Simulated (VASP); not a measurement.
Calculation: PBEsol GGA, VASP's PBE PAW potentials (set 64) (plane waves; VASP).

VASP input:

### POSCAR
```
BN
1
    2.5425746344     0.0000000000     0.0000000000
   -1.2712873172     2.2019343036     0.0000000000
    0.0000000000     0.0000000000     4.2054549576
B N
2 2
Direct
  0.6666670000   0.3333330000   0.9997887517
  0.3333330000   0.6666670000   0.4997887517
  0.6666670000   0.3333330000   0.6252112483
  0.3333330000   0.6666670000   0.1252112483
```

File KPOINTS:
```
Automatic mesh
0
Gamma
13 13 7
0 0 0
```

INCAR:
```
! general
SYSTEM =BN
PREC   =Accurate
ENCUT  =520
LREAL  =.False.
LASPH  =.True.
NBANDS =36

! electronic loop
EDIFF  =1E-7
NELM   =100
ALGO   =Normal

! smearing
ISMEAR =0
SIGMA  =0.01

! functional
GGA    =PS

! output
LWAVE  =.False.
LCHARG =.False.
NEDOS  =1001

! other
LOPTICS=.True.
CSHIFT =0.1
```

POTCAR, in this order: B N (PBE.64 set). Program: vasp_std.

Output

OSZICAR:
```
       N       E                     dE             d eps       ncg     rms          rms(c)
DAV:   1     0.539329974698E+02    0.53933E+02   -0.65164E+03  6048   0.431E+02
DAV:   2    -0.364190467431E+02   -0.90352E+02   -0.84701E+02  7248   0.150E+02
DAV:   3    -0.385368301544E+02   -0.21178E+01   -0.20987E+01  7232   0.196E+01
DAV:   4    -0.385396011078E+02   -0.27710E-02   -0.27707E-02  6928   0.718E-01
DAV:   5    -0.385396024913E+02   -0.13836E-05   -0.13835E-05  7000   0.173E-02    0.931E+00
DAV:   6    -0.368331720713E+02    0.17064E+01   -0.33126E-01  7020   0.573E+00    0.453E+00
DAV:   7    -0.366659228389E+02    0.16725E+00   -0.18600E-01  6964   0.204E+00    0.268E+00
DAV:   8    -0.366263093391E+02    0.39613E-01   -0.18058E-02  6736   0.782E-01    0.230E-01
DAV:   9    -0.366258687282E+02    0.44061E-03   -0.94178E-04  6668   0.197E-01    0.139E-01
DAV:  10    -0.366259184139E+02   -0.49686E-04   -0.86508E-05  6784   0.533E-02    0.135E-02
DAV:  11    -0.366259219489E+02   -0.35351E-05   -0.42311E-06  7228   0.105E-02    0.111E-02
DAV:  12    -0.366259224749E+02   -0.52592E-06   -0.36816E-07  6728   0.350E-03    0.794E-04
DAV:  13    -0.366259224696E+02    0.52648E-08   -0.27484E-08  3932   0.862E-04
   1 F= -.36625922E+02 E0= -.36625922E+02  d E =-.575615E-65
 imaginary and real dielectric function
```

**OUTCAR**
```
------------------------ aborting loop because EDIFF is reached ----------------------------------------
  FORCE on cell =-STRESS in cart. coord.  units (eV):
  Direction    XX          YY          ZZ          XY          YZ          ZX
  --------------------------------------------------------------------------------------
  Total       -0.0101733     -0.0101733     -0.0086203      0.0000000      0.0000000      0.0000000
  in kB       -0.6922782     -0.6922782     -0.5866027      0.0000000      0.0000000      0.0000000
  external PRESSURE =      -0.6570530 kB  Pullay stress =       0.0000000 kB
  volume of cell :       23.54
      direct lattice vectors                 reciprocal lattice vectors
     2.542574634  0.000000000  0.000000000     0.393302122  0.227073078  0.000000000
    -1.271287317  2.201934304  0.000000000     0.000000000  0.454146156  0.000000000
     0.000000000  0.000000000  4.205454958     0.000000000  0.000000000  0.237786401
  FREE ENERGIE OF THE ION-ELECTRON SYSTEM (eV)
  ---------------------------------------------------
  free  energy   TOTEN  =       -36.6259224696 eV

  energy  without entropy=      -36.6259224696  energy(sigma->0) =      -36.62592247

 plasma frequency squared (from intraband transitions) (eV^2)
  --------------------------------------------------------------------------------------
       0.000       0.000       0.000
       0.000       0.000       0.000
       0.000       0.000       0.000

 plasma frequency squared (from interband transitions, int dw w eps(2)(w)) (eV^2)
  --------------------------------------------------------------------------------------
     820.942       0.000       0.000      -0.000      -0.000       0.000
       0.000       0.000     820.942       0.000       0.000      -0.000
      -0.000      -0.000       0.000       0.000     820.240       0.000
```
(Selected blocks of OUTCAR.)

The structure comes from a computed database's BN entry (P6_3mc); how it stands against other phases isn't given here. It was relaxed first.
